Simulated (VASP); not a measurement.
# Adsorption sites of Cl on Hf(0001), part 4 of 7

Which site of Hf(0001) does Cl prefer, and what does it do to the work function?

VASP 6.6.1, plane waves and PAW; the level of theory is named at each step.

So far. Step 4 (Relaxing the slab): The run ended after 10 ionic steps, 0.210 eV below its first step, once the forces on the free atoms met EDIFFG = -0.03. Step 5 (Potential and states of the slab): The vacuum level lies 4.12 eV above the Fermi level at the upper face; both faces agree, as the slab has next to no dipole.

### 6. Relaxing the adsorbate, site ontop

This step: RPBE; plane waves and PAW (Hf, Cl) (VASP 6.6.1).

System of this step: Hf12Cl (Hf(0001)). The cell holds 13 atoms: 12 Hf and 1 Cl. Its edges and angles: a = 6.439 Å, b = 6.439 Å, c = 20.076 Å, α = 90.0°, β = 90.0°, γ = 60.0°. It derives from Hf. Cl over the ontop site of Hf(0001). Vacuum lies along c.

The adsorbate starts over a high-symmetry site, and it relaxes with the upper layers within that symmetry.

INCAR reads:

```
SYSTEM = Hf12Cl
PREC = Normal
ENCUT = 320
EDIFF = 1E-05
NELM = 120
ISMEAR = 1
SIGMA = 0.15
LREAL = Auto
ALGO = Fast
GGA = RP
NBANDS = 40
LASPH = .TRUE.
LORBIT = 11
LWAVE = .FALSE.
LCHARG = .FALSE.
KPAR = 4
IBRION = 2
NSW = 50
ISIF = 2
EDIFFG = -0.03
POTIM = 0.4
MAXMIX = 40
IDIPOL = 3
LDIPOL = .TRUE.
DIPOL = 0.5 0.5 0.511
```

POSCAR reads:

```
Hf12Cl
1.0
    6.4392782788      0.0000000000      0.0000000000
    3.2196391394      5.5765785715      0.0000000000
    0.0000000000      0.0000000000     20.0756585627
Hf Cl
12 1
Selective dynamics
Direct
    0.0000000000      0.0000000000      0.3735867500  F F F
    0.5000000000      0.0000000000      0.3735867500  F F F
    0.0000000000      0.5000000000      0.3735867500  F F F
    0.5000000000      0.5000000000      0.3735867500  F F F
    0.8333333300      0.3333333300      0.4945573600  T T T
    0.3333333300      0.3333333300      0.4945573600  T T T
    0.8333333300      0.8333333300      0.4945573600  T T T
    0.3333333300      0.8333333300      0.4945573600  T T T
    0.0000000000      0.0000000000      0.6156673900  T T T
    0.5000000000      0.0000000000      0.6156673900  T T T
    0.0000000000      0.5000000000      0.6156673900  T T T
    0.5000000000      0.5000000000      0.6156673900  T T T
    0.0000000000      0.0000000000      0.7103093700  T T T
```

KPOINTS reads:

```
Automatic mesh
0
Gamma
6 6 1
0 0 0
```

The projector-augmented-wave data sets are Hf and Cl (PBE family, release 64).

Started as:

```bash
$ mpirun -np 4 vasp_std
```

The program printed:

```text
[banner, memory and clock lines left out]
running    4 mpi-ranks, on    1 nodes
 distrk:  each k-point on    1 cores,    4 groups
 distr:  one band on    1 cores,    1 groups

 POSCAR found type information on POSCAR HfCl
 POSCAR found :  2 types and      13 ions
 [... a notice as in an earlier step ...]

 LDA part: xc-table for (Slater+PW92), standard interpolation
 POSCAR, INCAR and KPOINTS ok, starting setup
 FFT: planning ... GRIDC
 FFT: planning ... GRID_SOFT
 FFT: planning ... GRID
 WAVECAR not read
 entering main loop
       N       E                     dE             d eps       ncg     rms          rms(c)
DAV:   1     0.159742683512E+03    0.15974E+03   -0.13045E+04   560   0.668E+02
DAV:   2    -0.821487837874E+02   -0.24189E+03   -0.23293E+03   864   0.143E+02
DAV:   3    -0.116349023808E+03   -0.34200E+02   -0.32922E+02   664   0.559E+01
DAV:   4    -0.119144484656E+03   -0.27955E+01   -0.27302E+01   976   0.142E+01
DAV:   5    -0.119253735437E+03   -0.10925E+00   -0.10812E+00   984   0.256E+00    0.366E+01
RMM:   6    -0.114618899794E+03    0.46348E+01   -0.54105E+01   630   0.142E+01    0.187E+01
RMM:   7    -0.147832514434E+03   -0.33214E+02   -0.98449E+01   781   0.158E+01    0.201E+01
RMM:   8    -0.108932658337E+03    0.38900E+02   -0.23300E+01   585   0.103E+01    0.840E+00
RMM:   9    -0.108369907374E+03    0.56275E+00   -0.45389E+00   616   0.608E+00    0.404E+00
RMM:  10    -0.107927867319E+03    0.44204E+00   -0.51022E+00   760   0.391E+00    0.204E+00
RMM:  11    -0.107879533763E+03    0.48334E-01   -0.61589E-01   746   0.179E+00    0.130E+00
RMM:  12    -0.107873412795E+03    0.61210E-02   -0.24159E-01   702   0.100E+00    0.500E-01
RMM:  13    -0.107877207480E+03   -0.37947E-02   -0.10698E-01   796   0.614E-01    0.415E-01
RMM:  14    -0.107872444081E+03    0.47634E-02   -0.24945E-02   787   0.302E-01    0.200E-01
RMM:  15    -0.107869717387E+03    0.27267E-02   -0.78287E-03   733   0.181E-01    0.700E-02
RMM:  16    -0.107869218071E+03    0.49932E-03   -0.43566E-03   792   0.116E-01    0.723E-02
RMM:  17    -0.107868848522E+03    0.36955E-03   -0.14480E-03   808   0.654E-02    0.348E-02
RMM:  18    -0.107868831965E+03    0.16556E-04   -0.55858E-04   752   0.417E-02    0.181E-02
RMM:  19    -0.107869031254E+03   -0.19929E-03   -0.27824E-04   613   0.338E-02    0.212E-02
RMM:  20    -0.107869085231E+03   -0.53978E-04   -0.21242E-04   602   0.230E-02    0.802E-03
RMM:  21    -0.107869181647E+03   -0.96415E-04   -0.13851E-04   537   0.217E-02    0.419E-03
RMM:  22    -0.107869264807E+03   -0.83160E-04   -0.56490E-05   446   0.115E-02    0.236E-03
RMM:  23    -0.107869348981E+03   -0.84174E-04   -0.16241E-05   407   0.866E-03    0.162E-03
RMM:  24    -0.107869408630E+03   -0.59649E-04   -0.14460E-05   404   0.751E-03    0.111E-03
RMM:  25    -0.107869424281E+03   -0.15651E-04   -0.72349E-06   348   0.572E-03    0.824E-04
RMM:  26    -0.107869427300E+03   -0.30187E-05   -0.25930E-06   312   0.479E-03
   1 F= -.10786943E+03 E0= -.10786808E+03  d E =-.107869E+03
 curvature:   0.00 expect dE= 0.000E+00 dE for cont linesearch  0.000E+00
 trial: gam= 0.00000 g(F)=  0.205E+02 g(S)=  0.000E+00 ort = 0.000E+00 (trialstep = 0.100E+01)
 search vector abs. value=  0.205E+02
 bond charge predicted
       N       E                     dE             d eps       ncg     rms          rms(c)
DAV:   1    -0.102401672961E+03    0.54678E+01   -0.10164E+03   560   0.897E+01    0.860E+01
RMM:   2    -0.202269223824E+03   -0.99868E+02   -0.15738E+02   740   0.345E+01    0.378E+01
RMM:   3    -0.153946685555E+03    0.48323E+02   -0.25620E+02   820   0.319E+01    0.337E+01
RMM:   4    -0.127508745926E+03    0.26438E+02   -0.35575E+01   814   0.133E+01    0.206E+01
RMM:   5    -0.113440590703E+03    0.14068E+02   -0.13293E+01   574   0.901E+00    0.173E+01
RMM:   6    -0.108516908412E+03    0.49237E+01   -0.13519E+01   654   0.789E+00    0.154E+01
RMM:   7    -0.109847971544E+03   -0.13311E+01   -0.17511E+00   647   0.381E+00    0.132E+01
RMM:   8    -0.109201302197E+03    0.64667E+00   -0.16280E+00   746   0.262E+00    0.839E+00
RMM:   9    -0.109005282230E+03    0.19602E+00   -0.25687E+00   757   0.295E+00    0.305E+00
RMM:  10    -0.109196655370E+03   -0.19137E+00   -0.79666E-01   799   0.168E+00    0.325E+00
RMM:  11    -0.108968980803E+03    0.22767E+00   -0.16655E-01   700   0.108E+00    0.217E+00
RMM:  12    -0.108792831239E+03    0.17615E+00   -0.28820E-01   666   0.111E+00    0.119E+00
RMM:  13    -0.108758535457E+03    0.34296E-01   -0.10524E-01   750   0.625E-01    0.883E-01
RMM:  14    -0.108737504230E+03    0.21031E-01   -0.43910E-02   703   0.443E-01    0.871E-01
RMM:  15    -0.108731725410E+03    0.57788E-02   -0.54478E-02   716   0.442E-01    0.544E-01
RMM:  16    -0.108731667059E+03    0.58351E-04   -0.16462E-02   733   0.285E-01    0.187E-01
RMM:  17    -0.108732427015E+03   -0.75996E-03   -0.45153E-03   676   0.182E-01    0.156E-01
RMM:  18    -0.108733600299E+03   -0.11733E-02   -0.28958E-03   676   0.156E-01    0.172E-01
RMM:  19    -0.108733847610E+03   -0.24731E-03   -0.14403E-03   700   0.107E-01    0.114E-01
RMM:  20    -0.108733713147E+03    0.13446E-03   -0.87503E-04   696   0.700E-02    0.309E-02
RMM:  21    -0.108733788729E+03   -0.75582E-04   -0.37189E-04   754   0.390E-02    0.347E-02
RMM:  22    -0.108733839786E+03   -0.51056E-04   -0.93246E-05   580   0.271E-02    0.207E-02
RMM:  23    -0.108733844323E+03   -0.45379E-05   -0.78297E-05   616   0.193E-02
   2 F= -.10873384E+03 E0= -.10873603E+03  d E =-.864417E+00
[... from here on, the cycles between the ionic steps are left out ...]
   3 F= -.10937356E+03 E0= -.10937508E+03  d E =-.150413E+01
   4 F= -.10982097E+03 E0= -.10982201E+03  d E =-.195154E+01
   5 F= -.11054457E+03 E0= -.11054528E+03  d E =-.267515E+01
   6 F= -.11054442E+03 E0= -.11054506E+03  d E =-.267499E+01
   7 F= -.11054507E+03 E0= -.11054574E+03  d E =-.267564E+01
   8 F= -.11075555E+03 E0= -.11075576E+03  d E =-.210480E+00
   9 F= -.11090127E+03 E0= -.11090012E+03  d E =-.356206E+00
  10 F= -.11092530E+03 E0= -.11092450E+03  d E =-.380235E+00
  11 F= -.11099722E+03 E0= -.11099735E+03  d E =-.719175E-01
  12 F= -.11109336E+03 E0= -.11109558E+03  d E =-.168055E+00
  13 F= -.11109867E+03 E0= -.11110102E+03  d E =-.173367E+00
  14 F= -.11113500E+03 E0= -.11113603E+03  d E =-.363328E-01
  15 F= -.11113540E+03 E0= -.11113624E+03  d E =-.367298E-01
  16 F= -.11115936E+03 E0= -.11116076E+03  d E =-.239573E-01
  17 F= -.11116424E+03 E0= -.11116644E+03  d E =-.288422E-01
  18 F= -.11116538E+03 E0= -.11116735E+03  d E =-.299779E-01
  19 F= -.11118306E+03 E0= -.11118458E+03  d E =-.176848E-01
  20 F= -.11119291E+03 E0= -.11119415E+03  d E =-.275305E-01
  21 F= -.11119324E+03 E0= -.11119455E+03  d E =-.278628E-01
  22 F= -.11119326E+03 E0= -.11119456E+03  d E =-.278839E-01
  23 F= -.11119383E+03 E0= -.11119513E+03  d E =-.564836E-03
  24 F= -.11119414E+03 E0= -.11119544E+03  d E =-.875837E-03
  25 F= -.11119443E+03 E0= -.11119569E+03  d E =-.293966E-03
  26 F= -.11119445E+03 E0= -.11119573E+03  d E =-.315059E-03
 curvature:  -1.29 expect dE=-0.147E-03 dE for cont linesearch -0.906E-06
 trial: gam= 0.43337 g(F)=  0.113E-03 g(S)=  0.000E+00 ort = 0.158E-04 (trialstep = 0.281E+01)
 search vector abs. value=  0.194E-03
 bond charge predicted
       N       E                     dE             d eps       ncg     rms          rms(c)
DAV:   1    -0.111194413725E+03    0.44555E-04   -0.78398E-02   568   0.962E-01    0.825E-02
RMM:   2    -0.111194653055E+03   -0.23933E-03   -0.29103E-03   620   0.179E-01    0.147E-01
RMM:   3    -0.111194682284E+03   -0.29229E-04   -0.75426E-04   711   0.856E-02    0.217E-01
RMM:   4    -0.111194695266E+03   -0.12981E-04   -0.92629E-05   581   0.292E-02    0.229E-01
RMM:   5    -0.111194666177E+03    0.29089E-04   -0.29061E-05   399   0.166E-02    0.247E-01
RMM:   6    -0.111194647055E+03    0.19122E-04   -0.18631E-05   366   0.125E-02    0.241E-01
RMM:   7    -0.111194635568E+03    0.11486E-04   -0.99318E-06   346   0.101E-02    0.224E-01
RMM:   8    -0.111194610366E+03    0.25202E-04   -0.66215E-05   419   0.197E-02    0.163E-01
RMM:   9    -0.111194603124E+03    0.72427E-05   -0.76629E-05   477   0.228E-02
  27 F= -.11119460E+03 E0= -.11119586E+03  d E =-.151861E-03
 trial-energy change:   -0.000152  1 .order   -0.000231   -0.000338   -0.000124
 step:   4.4351(harm=  4.4351)  dis= 0.00757  next Energy=  -111.194718 (dE=-0.267E-03)
 reached required accuracy - stopping structural energy minimisation
```

It took 4.5 min on 4 MPI ranks of Intel Xeon 6975P-C (Granite Rapids), shared host; peak memory 1.3 GiB; 18 min of CPU time.

OUTCAR, selected parts (step 6):

```text
   k-points           NKPTS =      7   k-points in BZ     NKDIM =      7   number of bands    NBANDS=     40

   NELECT =      55.0000    total number of electrons

 dipolmoment           0.000000      0.000000      0.080817 electrons x Angstroem

 E-fermi :  -0.4017

 k-point     1 :       0.0000    0.0000    0.0000
  band No.  band energies     occupation
    ...
     19      -1.7380      2.00000
     20      -1.5072      2.00000
     21      -1.5010      2.00000
     22      -1.5010      2.00000
     23      -0.4953      1.86117
     24      -0.3303      0.28690
     25      -0.1888     -0.06210
     26      -0.1888     -0.06209
     27       0.1592     -0.00000
     28       0.2880     -0.00000
    ...

  Total       -6.3024986     -6.3024986     -0.2225977      0.0000000      0.0000000     -0.0000000
  in kB      -14.0071094    -14.0071094     -0.4947165      0.0000000      0.0000000     -0.0000000
  external PRESSURE =      -9.5029784 kB  Pullay stress =       0.0000000 kB

 POSITION                                       TOTAL-FORCE (eV/Angst)
 -----------------------------------------------------------------------------------
      0.00000      0.00000      7.50000        -0.000000     -0.000000      0.457235
      3.21964      0.00000      7.50000         0.000000     -0.093404     -0.158283
      1.60982      2.78829      7.50000        -0.080890      0.046702     -0.158283
      4.82946      2.78829      7.50000         0.080890      0.046702     -0.158283
      6.43928      1.85231      9.90918        -0.000000      0.011119      0.005034
      3.21964      1.85886      9.84971         0.000000     -0.000000     -0.019165
      8.05477      4.65042      9.90918        -0.009630     -0.005560      0.005034
      4.82379      4.65042      9.90918         0.009630     -0.005560      0.005034
      0.00000      0.00000     12.68271        -0.000000     -0.000000      0.008629
      3.21964      0.06620     12.31772        -0.000000     -0.001896     -0.002412
      1.66715      2.75519     12.31772        -0.001642      0.000948     -0.002412
      4.77213      2.75519     12.31772         0.001642      0.000948     -0.002412
      0.00000      0.00000     15.05434         0.000000     -0.000000      0.020285
 -----------------------------------------------------------------------------------
    total drift:                               -0.000053     -0.000031      0.011203

  FREE ENERGIE OF THE ION-ELECTRON SYSTEM (eV)
  ---------------------------------------------------
  free  energy   TOTEN  =      -111.1946031236 eV

  energy  without entropy=     -111.1983797757  energy(sigma->0) =     -111.19586201

 vacuum level on the upper side and lower side of the slab         4.263         3.854

[... 7 parts as in an earlier step ...]

[... 10 further parts left out ...]
```

This run has no spin polarisation. Its electron count is odd, so without a moment it is a metal by construction.

Relaxation path (22 of 27):

| step | energy less that of the first step (eV) | largest force (eV/Å) |
| --- | --- | --- |
| 1 | 0.0000 | 17.3027 |
| 2 | -0.8644 | 5.8203 |
| 3 | -1.5041 | 5.2476 |
| 5 | -2.6751 | 1.5064 |
| 6 | -2.6750 | 1.7623 |
| 7 | -2.6756 | 1.6248 |
| 8 | -2.8861 | 1.1098 |
| 10 | -3.0559 | 0.6269 |
| 11 | -3.1278 | 0.4584 |
| 12 | -3.2239 | 0.6165 |
| 13 | -3.2292 | 0.6503 |
| 15 | -3.2660 | 0.4250 |
| 16 | -3.2899 | 0.1873 |
| 17 | -3.2948 | 0.2354 |
| 18 | -3.2960 | 0.2237 |
| 20 | -3.3235 | 0.0740 |
| 21 | -3.3238 | 0.0906 |
| 22 | -3.3238 | 0.0879 |
| 23 | -3.3244 | 0.1293 |
| 25 | -3.3250 | 0.0587 |
| 26 | -3.3250 | 0.0420 |
| 27 | -3.3252 | 0.0203 |

The atoms that moved most (Å):

| atom | dx | dy | dz | length |
| --- | --- | --- | --- | --- |
| Cl13 | 0.000 | 0.000 | 0.794 | 0.794 |
| Hf9 | 0.000 | 0.000 | 0.323 | 0.323 |
| Hf6 | 0.000 | 0.000 | -0.079 | 0.079 |
| Hf12 | -0.057 | -0.033 | -0.042 | 0.079 |
| Hf11 | 0.057 | -0.033 | -0.042 | 0.079 |
| Hf10 | 0.000 | 0.066 | -0.042 | 0.079 |
| Hf7 | 0.006 | 0.003 | -0.019 | 0.020 |
| Hf8 | -0.006 | 0.003 | -0.019 | 0.020 |

The relaxed structure:

```xyz
13
Lattice="6.4393 0.0000 0.0000 3.2196 5.5766 0.0000 0.0000 0.0000 20.0757" Properties=species:S:1:pos:R:3
Hf    0.0000    0.0000    7.5000
Hf    3.2196    0.0000    7.5000
Hf    1.6098    2.7883    7.5000
Hf    4.8295    2.7883    7.5000
Hf    6.4393    1.8523    9.9092
Hf    3.2196    1.8589    9.8497
Hf    8.0548    4.6504    9.9092
Hf    4.8238    4.6504    9.9092
Hf    0.0000    0.0000   12.6827
Hf    3.2196    0.0662   12.3177
Hf    1.6672    2.7552   12.3177
Hf    4.7721    2.7552   12.3177
Cl    0.0000    0.0000   15.0543
```

This step gave:

* electronic cycles: 261
* electrons: 55
* free energy (TOTEN): -111.1946 eV
* energy at zero smearing: -111.1959 eV
* Fermi energy: -0.4017 eV
* dipole moment: 0, 0, 0.08082 e·Å

The run ended after 27 ionic steps, 3.325 eV below its first step, once the forces on the free atoms met EDIFFG = -0.03.

VASP counts the dipole in electrons times Å, so a positive number points the physical dipole along −c.

[end of part 4 of 7]

[Lines on the potential files, build, host, timing and source positions are cut from VASP's logs without a mark.]

[Logs are printed without paths, hosts, clocks, repeated set-up lines and the standing remarks that a program may print on its own settings, such as how far it seeks lower states.]

[Hosts, paths, dates, database ids (printed as entryN), source tags and the programs' standing remarks are cut or masked in the printed files.]

[Runs that stopped without an error message from VASP are left out.]

[In band tables of VASP the shares of atoms and orbitals are scaled to a sum of 1 inside the atoms' spheres.]
